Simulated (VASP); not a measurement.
A run of VASP 6.6.1 is set up as follows.

INCAR

```
ALGO = Fast
EDIFF = 1E-7
ENCUT = 520
GGA = PE
ISIF = 2
ISMEAR = 0
LASPH = T
LCHARG = F
LREAL = F
LWAVE = F
NBANDS = 47
NELM = 80
PREC = Accurate
SIGMA = 0.1
```

Contents of KPOINTS:

```
k-points
0
Gamma
  3 3 3
```

POSCAR

```
Cs2KAlF6
1.0
   -0.0342910000      4.6213220000      4.5882420000
    4.6381490000      0.0014850000      4.5524660000
    4.6419990000      4.5893960000     -0.0023650000
Al K F Cs
1 1 6 2
Direct
    1.0144181436      0.0102405533      0.0189018138
    0.5173028982      0.4964658121      0.5051221303
    0.8033422581      0.2120422262      0.1804289423
    0.2217752525      0.8229036818      0.2382919528
    0.2175762833      0.7705604191      0.8476744332
    0.8394656021      0.1518818270      0.7362312165
    0.2130164481      0.1863189519      0.8066415970
    0.7883365975      0.7771711316      0.2398476051
    0.1986644412      0.2793667287      0.2401973566
    0.7717149340      0.7539138039      0.7483429706
```

Potentials or basis: VASP PAW PBE potentials, release 64 (Al, K_sv, F, Cs_sv).

Command:

```console
$ cat potpaw_PBE.64/Al/POTCAR potpaw_PBE.64/K_sv/POTCAR potpaw_PBE.64/F/POTCAR potpaw_PBE.64/Cs_sv/POTCAR > POTCAR
$ mpirun -np 1 vasp_std > vasp.out
```

(1) Estimate the largest force.

(2) Predict the pressure.

(3) Predict the band gap on the k mesh.

Answers

(1) 3.761 eV/Å.

(2) -0.9 GPa.

(3) 5.83 eV, indirect (least direct gap 5.89 eV).

Caveat: spin-orbit coupling is left out, which moves the levels of the heavy elements.

Time and hardware: the PBE single point behind this (10 atoms in its input) took 3.8 min (wall time) on one MPI rank of AMD EPYC 9R45 (Zen 5). The host was shared with other jobs.
